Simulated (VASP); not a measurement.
Method: r2SCAN meta-GGA, VASP's PBE PAW potentials (set 64) (plane waves; VASP).

Input for VASP

File KPOINTS:
```
kpoints
0
G
6 6 6
0 0 0
```

INCAR:
```
ALGO  =  Normal
EDIFF  =  1E-6
EDIFFG  =  -0.02
ENCUT  =  400
IBRION  =  2
ISIF  =  3
ISMEAR  =  1
LASPH  =  .True.
LCHARG  =  .False.
LMAXMIX  =  4
LMIXTAU  =  .True.
LREAL  =  .False.
LWAVE  =  .False.
METAGGA  =  R2SCAN
NELM  =  100
NSW  =  60
PREC  =  Accurate
SIGMA  =  0.1
SYSTEM  =  GeMo3
```

File POSCAR:
```
GeMo3
1.0
  4.9361744405   0.0000000000   0.0000000000
  0.0000000000   4.9361744405   0.0000000000
  0.0000000000   0.0000000000   4.9361744405
Ge Mo
2 6
Cart
  0.0000000000   0.0000000000   0.0000000000
  2.4680872203   2.4680872203   2.4680872203
  1.2340436101   0.0000000000   2.4680872203
  3.7021308304   0.0000000000   2.4680872203
  2.4680872203   3.7021308304   0.0000000000
  2.4680872203   1.2340436101   0.0000000000
  0.0000000000   2.4680872203   3.7021308304
  0.0000000000   2.4680872203   1.2340436101
```

POTCAR, in this order: Ge_d Mo_sv (PBE.64 set). Program: vasp_std.

### Question
What does the run give for the energy per atom (σ→0), band gap (on the k-mesh)?

### Answer

* **energy per atom (σ→0)**: -23.178 eV/atom
* **band gap (on the k-mesh)**: none (metal, semimetal or under 0.01 eV)

OSZICAR:
```
...
DAV:  19    -0.185428963721E+03    0.35851E-03   -0.50827E-04  3760   0.140E-01    0.117E-01
DAV:  20    -0.185428956501E+03    0.72201E-05   -0.52066E-05  3360   0.330E-02    0.103E-01
DAV:  21    -0.185428917783E+03    0.38718E-04   -0.20685E-05  2992   0.221E-02    0.913E-02
DAV:  22    -0.185428844620E+03    0.73163E-04   -0.70308E-05  3320   0.466E-02    0.612E-02
DAV:  23    -0.185428795611E+03    0.49009E-04   -0.91015E-05  3248   0.487E-02    0.260E-02
DAV:  24    -0.185428789483E+03    0.61284E-05   -0.29698E-05  3216   0.284E-02    0.889E-03
DAV:  25    -0.185428789685E+03   -0.20234E-06   -0.52507E-06  2600   0.132E-02
   1 F= -.18542879E+03 E0= -.18542746E+03  d E =-.185429E+03
```

The structure comes from a computed database's GeMo3 entry (Pm-3n); how it stands against other phases isn't given here. It was relaxed first. The start is the result of an earlier pass.
